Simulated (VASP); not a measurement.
These are PBE GGA, VASP's PBE PAW potentials (set 64) (plane waves; VASP) values and carry that method's errors.

The input files of a VASP run:

File KPOINTS:
```
Automatic mesh
0
Gamma
7 7 2
0 0 0
```

POSCAR:
```
MoSe2
1
    1.6589261989    -2.8733448943     0.0000000000
    1.6589261989     2.8733448943    -0.0000000000
    0.0000000000     0.0000000000    13.7787691948
Mo Se
2 4
Direct
  0.3333330000   0.6666670000   0.2500000000
  0.6666670000   0.3333330000   0.7500000000
  0.3333330000   0.6666670000   0.8712911332
  0.6666670000   0.3333330000   0.3712911332
  0.6666670000   0.3333330000   0.1287088668
  0.3333330000   0.6666670000   0.6287088668
```

INCAR:
```
SYSTEM = MoSe2
PREC = Accurate
ENCUT = 400
EDIFF = 1E-6
NELM = 100
ALGO = Normal
LREAL = .FALSE.
LASPH = .TRUE.
ISMEAR = 0
SIGMA = 0.05
GGA = PE
LMAXMIX = 4
LWAVE = .FALSE.
LCHARG = .FALSE.
IBRION = 2
ISIF = 3
NSW = 60
EDIFFG = -0.02
```

POTCAR, in this order: Mo_sv Se (PBE.64 set). Program: vasp_std.

The resulting files:

### OSZICAR
```
...
DAV:   2    -0.399635504486E+02    0.54999E-02   -0.70116E-02  1117   0.151E+00    0.317E-01
DAV:   3    -0.399609166877E+02    0.26338E-02   -0.19110E-02  1130   0.567E-01    0.128E-01
DAV:   4    -0.399605847245E+02    0.33196E-03   -0.19795E-03  1124   0.261E-01    0.460E-02
DAV:   5    -0.399605902549E+02   -0.55304E-05   -0.24097E-04  1333   0.761E-02    0.509E-02
DAV:   6    -0.399605782913E+02    0.11964E-04   -0.75763E-05  1232   0.386E-02    0.836E-03
DAV:   7    -0.399605778895E+02    0.40175E-06   -0.87943E-06  1170   0.186E-02
   2 F= -.39960578E+02 E0= -.39960578E+02  d E =-.299165E-04
       N       E                     dE             d eps       ncg     rms          rms(c)
DAV:   1    -0.399625865983E+02   -0.20083E-02   -0.41957E-02  1034   0.157E+00    0.392E-01
DAV:   2    -0.399613380721E+02    0.12485E-02   -0.15214E-02  1139   0.707E-01    0.148E-01
DAV:   3    -0.399607827214E+02    0.55535E-03   -0.41751E-03  1124   0.265E-01    0.607E-02
DAV:   4    -0.399607087148E+02    0.74007E-04   -0.44885E-04  1132   0.124E-01    0.226E-02
DAV:   5    -0.399607135762E+02   -0.48614E-05   -0.54259E-05  1292   0.366E-02    0.248E-02
DAV:   6    -0.399607148992E+02   -0.13231E-05   -0.17656E-05  1091   0.186E-02    0.403E-03
DAV:   7    -0.399607148207E+02    0.78496E-07   -0.21168E-06   778   0.946E-03
   3 F= -.39960715E+02 E0= -.39960715E+02  d E =-.166848E-03
       N       E                     dE             d eps       ncg     rms          rms(c)
DAV:   1    -0.399618991326E+02   -0.11842E-02   -0.35531E-02  1034   0.121E+00    0.217E-01
DAV:   2    -0.399612783657E+02    0.62077E-03   -0.79374E-03  1156   0.511E-01    0.114E-01
DAV:   3    -0.399610025730E+02    0.27579E-03   -0.15183E-03  1156   0.163E-01    0.357E-02
DAV:   4    -0.399609759586E+02    0.26614E-04   -0.19145E-04  1069   0.785E-02    0.264E-02
DAV:   5    -0.399609764193E+02   -0.46070E-06   -0.10474E-05  1214   0.150E-02    0.156E-02
DAV:   6    -0.399609743106E+02    0.21086E-05   -0.94885E-06  1085   0.129E-02    0.272E-03
DAV:   7    -0.399609743819E+02   -0.71241E-07   -0.10245E-06   615   0.671E-03
   4 F= -.39960974E+02 E0= -.39960974E+02  d E =-.259561E-03
       N       E                     dE             d eps       ncg     rms          rms(c)
DAV:   1    -0.399697951033E+02   -0.88208E-02   -0.31977E-01  1027   0.364E+00    0.648E-01
DAV:   2    -0.399642175962E+02    0.55775E-02   -0.71624E-02  1141   0.154E+00    0.344E-01
DAV:   3    -0.399617373148E+02    0.24803E-02   -0.13584E-02  1148   0.489E-01    0.107E-01
DAV:   4    -0.399615014576E+02    0.23586E-03   -0.17166E-03  1055   0.234E-01    0.786E-02
DAV:   5    -0.399615152243E+02   -0.13767E-04   -0.93100E-05  1406   0.444E-02    0.469E-02
DAV:   6    -0.399615027103E+02    0.12514E-04   -0.85610E-05  1177   0.351E-02    0.801E-03
DAV:   7    -0.399615026402E+02    0.70078E-07   -0.88299E-06  1078   0.172E-02
   5 F= -.39961503E+02 E0= -.39961503E+02  d E =-.787819E-03
       N       E                     dE             d eps       ncg     rms          rms(c)
DAV:   1    -0.399945395764E+02   -0.33037E-01   -0.12757E+00  1027   0.727E+00    0.129E+00
DAV:   2    -0.399723511958E+02    0.22188E-01   -0.28894E-01  1141   0.309E+00    0.690E-01
DAV:   3    -0.399623418368E+02    0.10009E-01   -0.52643E-02  1126   0.978E-01    0.212E-01
DAV:   4    -0.399614142033E+02    0.92763E-03   -0.68009E-03  1055   0.462E-01    0.154E-01
DAV:   5    -0.399614799198E+02   -0.65716E-04   -0.38119E-04  1416   0.903E-02    0.961E-02
DAV:   6    -0.399614364492E+02    0.43471E-04   -0.35114E-04  1208   0.724E-02    0.155E-02
DAV:   7    -0.399614355522E+02    0.89705E-06   -0.34441E-05  1176   0.338E-02    0.609E-03
DAV:   8    -0.399614360524E+02   -0.50026E-06   -0.13400E-06   861   0.626E-03
   6 F= -.39961436E+02 E0= -.39961436E+02  d E =-.721232E-03
       N       E                     dE             d eps       ncg     rms          rms(c)
DAV:   1    -0.399726878300E+02   -0.11252E-01   -0.42741E-01  1034   0.420E+00    0.750E-01
DAV:   2    -0.399650550060E+02    0.76328E-02   -0.92510E-02  1141   0.175E+00    0.389E-01
DAV:   3    -0.399619471986E+02    0.31078E-02   -0.17457E-02  1126   0.555E-01    0.125E-01
DAV:   4    -0.399616376934E+02    0.30951E-03   -0.23020E-03  1062   0.273E-01    0.938E-02
DAV:   5    -0.399616661751E+02   -0.28482E-04   -0.12308E-04  1402   0.518E-02    0.535E-02
DAV:   6    -0.399616569801E+02    0.91950E-05   -0.10611E-04  1208   0.386E-02    0.930E-03
DAV:   7    -0.399616560739E+02    0.90626E-06   -0.12000E-05  1192   0.200E-02    0.371E-03
DAV:   8    -0.399616558987E+02    0.17519E-06   -0.47655E-07   685   0.401E-03
   7 F= -.39961656E+02 E0= -.39961656E+02  d E =-.941078E-03
       N       E                     dE             d eps       ncg     rms          rms(c)
DAV:   1    -0.399621022555E+02   -0.44618E-03   -0.12441E-02   992   0.699E-01    0.114E-01
DAV:   2    -0.399618914706E+02    0.21078E-03   -0.24025E-03  1164   0.273E-01    0.664E-02
DAV:   3    -0.399618069835E+02    0.84487E-04   -0.43239E-04  1132   0.916E-02    0.216E-02
DAV:   4    -0.399617933905E+02    0.13593E-04   -0.81271E-05  1051   0.482E-02    0.109E-02
DAV:   5    -0.399617931504E+02    0.24003E-06   -0.28839E-06   955   0.802E-03
   8 F= -.39961793E+02 E0= -.39961793E+02  d E =-.137252E-03
       N       E                     dE             d eps       ncg     rms          rms(c)
DAV:   1    -0.399649290700E+02   -0.31357E-02   -0.11201E-01   992   0.210E+00    0.342E-01
DAV:   2    -0.399630141432E+02    0.19149E-02   -0.21744E-02  1156   0.820E-01    0.200E-01
DAV:   3    -0.399622546010E+02    0.75954E-03   -0.38924E-03  1102   0.275E-01    0.649E-02
DAV:   4    -0.399621357379E+02    0.11886E-03   -0.73335E-04  1036   0.145E-01    0.326E-02
DAV:   5    -0.399621375898E+02   -0.18519E-05   -0.27814E-05  1256   0.241E-02    0.192E-02
DAV:   6    -0.399621361399E+02    0.14499E-05   -0.57156E-06  1110   0.108E-02    0.550E-03
DAV:   7    -0.399621360096E+02    0.13031E-06   -0.96954E-07   566   0.507E-03
   9 F= -.39962136E+02 E0= -.39962136E+02  d E =-.480111E-03
       N       E                     dE             d eps       ncg     rms          rms(c)
DAV:   1    -0.399738588925E+02   -0.11723E-01   -0.44624E-01   992   0.419E+00    0.685E-01
DAV:   2    -0.399662654547E+02    0.75934E-02   -0.87706E-02  1156   0.165E+00    0.401E-01
DAV:   3    -0.399631915911E+02    0.30739E-02   -0.15745E-02  1102   0.553E-01    0.129E-01
DAV:   4    -0.399627217439E+02    0.46985E-03   -0.29092E-03  1044   0.286E-01    0.641E-02
DAV:   5    -0.399627322212E+02   -0.10477E-04   -0.10820E-04  1265   0.475E-02    0.384E-02
DAV:   6    -0.399627284158E+02    0.38053E-05   -0.21882E-05  1196   0.210E-02    0.111E-02
DAV:   7    -0.399627285064E+02   -0.90547E-07   -0.42245E-06   990   0.985E-03
  10 F= -.39962729E+02 E0= -.39962729E+02  d E =-.107261E-02
       N       E                     dE             d eps       ncg     rms          rms(c)
DAV:   1    -0.400075792250E+02   -0.44851E-01   -0.17718E+00   992   0.834E+00    0.137E+00
DAV:   2    -0.399776998877E+02    0.29879E-01   -0.36051E-01  1156   0.331E+00    0.805E-01
DAV:   3    -0.399651763594E+02    0.12524E-01   -0.63597E-02  1102   0.111E+00    0.256E-01
DAV:   4    -0.399632969257E+02    0.18794E-02   -0.11547E-02  1051   0.566E-01    0.126E-01
DAV:   5    -0.399633476865E+02   -0.50761E-04   -0.43283E-04  1274   0.942E-02    0.778E-02
DAV:   6    -0.399633354336E+02    0.12253E-04   -0.93123E-05  1310   0.433E-02    0.222E-02
DAV:   7    -0.399633376909E+02   -0.22573E-05   -0.17044E-05  1006   0.188E-02    0.439E-03
DAV:   8    -0.399633393645E+02   -0.16737E-05   -0.22772E-06   904   0.776E-03    0.279E-03
DAV:   9    -0.399633395176E+02   -0.15301E-06   -0.83362E-07   636   0.528E-03
  11 F= -.39963340E+02 E0= -.39963340E+02  d E =-.168362E-02
```

**OUTCAR**
```
------------------------ aborting loop because EDIFF is reached ----------------------------------------
  FORCE on cell =-STRESS in cart. coord.  units (eV):
  Direction    XX          YY          ZZ          XY          YZ          ZX
  --------------------------------------------------------------------------------------
  Total       -0.0456118     -0.0456119     -0.0372558     -0.0000000     -0.0000000      0.0000000
  in kB       -0.5452163     -0.5452164     -0.4453331     -0.0000000     -0.0000000      0.0000000
  external PRESSURE =      -0.5119219 kB  Pullay stress =       0.0000000 kB
  volume of cell :      134.04
      direct lattice vectors                 reciprocal lattice vectors
     1.660051618 -2.875294179  0.000000000     0.301195454 -0.173895250 -0.000000000
     1.660051618  2.875294179 -0.000000000     0.301195454  0.173895250  0.000000000
    -0.000000000 -0.000000000 14.040593941     0.000000000  0.000000000  0.071222058
  FREE ENERGIE OF THE ION-ELECTRON SYSTEM (eV)
  ---------------------------------------------------
  free  energy   TOTEN  =       -39.9633395176 eV

  energy  without entropy=      -39.9633395176  energy(sigma->0) =      -39.96333952

 reached required accuracy - stopping structural energy minimisation
```
(Selected blocks of OUTCAR.)

File CONTCAR:
```
MoSe2
   1.00000000000000
     1.6600516182526690   -2.8752941786583484    0.0000000000000000
     1.6600516182526690    2.8752941786583484   -0.0000000000000000
    -0.0000000000000000   -0.0000000000000000   14.0405939408438343
  Mo              Se
     2     4
Direct
     0.3333330000000032    0.6666669999999968    0.2500000000000000
     0.6666669999999968    0.3333330000000032    0.7500000000000000
     0.3333330000000032    0.6666669999999968    0.8690253270096792
     0.6666669999999968    0.3333330000000032    0.3690253270096792
     0.6666669999999968    0.3333330000000032    0.1309746729903209
     0.3333330000000032    0.6666669999999968    0.6309746729903208
```

**OUTCAR**
```
 val. band max:        5.0997677559   @ k =   0.0000   0.0000   0.0000

 cond. band min:       6.4046770686   @ k =   0.1429   0.1429   0.0000


 Fermi energy:         5.4790412364

 k-point     1 :       0.0000    0.0000    0.0000
  band No.  band energies     occupation
      1     -55.8809      2.00000
      2     -55.8808      2.00000
      3     -30.0267      2.00000
      4     -30.0266      2.00000
      5     -29.8671      2.00000
      6     -29.8671      2.00000
      7     -29.8671      2.00000
      8     -29.8671      2.00000
      9      -9.2498      2.00000
     10      -9.1518      2.00000
     11      -8.2840      2.00000
     12      -8.1326      2.00000
     13      -0.6989      2.00000
     14      -0.1401      2.00000
     15       2.4451      2.00000
     16       2.8322      2.00000
     17       2.8322      2.00000
     18       2.8369      2.00000
     19       2.8370      2.00000
     20       3.8005      2.00000
     21       3.8006      2.00000
     22       3.8143      2.00000
     23       3.8144      2.00000
     24       3.9493      2.00000
     25       4.3931      2.00000
     26       5.0998      2.00000
     27       7.7672      0.00000
     28       7.7672      0.00000
     29       7.7900      0.00000
     30       7.7900      0.00000
     31       7.9786      0.00000

 k-point     2 :       0.1429   -0.0000    0.0000
  band No.  band energies     occupation
      1     -55.8768      2.00000
      2     -55.8768      2.00000
      3     -30.0174      2.00000
      4     -30.0173      2.00000
      5     -29.9125      2.00000
      6     -29.9124      2.00000
      7     -29.8777      2.00000
      8     -29.8774      2.00000
      9      -8.9839      2.00000
     10      -8.8885      2.00000
     11      -8.1330      2.00000
     12      -7.9933      2.00000
     13      -0.3757      2.00000
     14       0.1762      2.00000
     15       2.0575      2.00000
     16       2.1744      2.00000
     17       2.1932      2.00000
...
```

Energy and stress use the plane-wave basis of the starting cell. Without a dispersion term in the relaxation, distances and binding between the weakly bound layers, chains or molecules are unreliable, and so is what depends on them.

The compound is MoSe2 in the 2H layered structure. This run relaxes it. Symmetry was kept, so distortions that lower it aren't found. The start is the result of an earlier pass.
